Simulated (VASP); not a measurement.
A run of VASP 6.6.1 is set up as follows.

The input INCAR:

```
SYSTEM = CuF
PREC = Accurate
ENCUT = 520
EDIFF = 1E-6
ISMEAR = -1
SIGMA = 0.02
LREAL = .FALSE.
LASPH = .TRUE.
NELM = 100
ALGO = Fast
ISIF = 2
LWAVE = .FALSE.
LCHARG = .FALSE.
GGA = PE
NBANDS = 16
```

KPOINTS

```
regular mesh
0
G
  6 6 6
  0 0 0
```

Contents of POSCAR:

```
CuF
1.0
    2.7384616615      0.0000000000      0.0000000000
    0.0000000000      2.7384616615      0.0000000000
    0.0000000000      0.0000000000      2.7384616615
Cu F
1 1
Direct
    0.0000000000      0.0000000000      0.0000000000
    0.5000000000      0.5000000000      0.5000000000
```

Potentials or basis: VASP PAW PBE potentials, release 64 (Cu, F).

Command:

```bash
$ cat potpaw_PBE.64/Cu/POTCAR potpaw_PBE.64/F/POTCAR > POTCAR
$ mpirun -np 1 vasp_std > vasp.out
```

Q: Estimate the pressure.

A: 6.6 GPa.

Q: Predict the band gap on the k mesh.

A: None (metal or under the smearing width).

Caveat: the k mesh is coarse (spacing up to 0.38 Å⁻¹), so the values aren't converged; the run has no spin polarisation; semilocal functionals often make such compounds metallic where correlation or magnetic order opens a gap, which also shifts bond lengths. With open d or f shells a metallic result of PBE can be an artefact of self-interaction; +U or a hybrid may open a gap.

Cost: the PBE single point behind this (2 atoms in its input) took 3.8 s (wall time) on one MPI rank of Intel Xeon 6975P-C (Granite Rapids). The host was shared, so the time is rough.
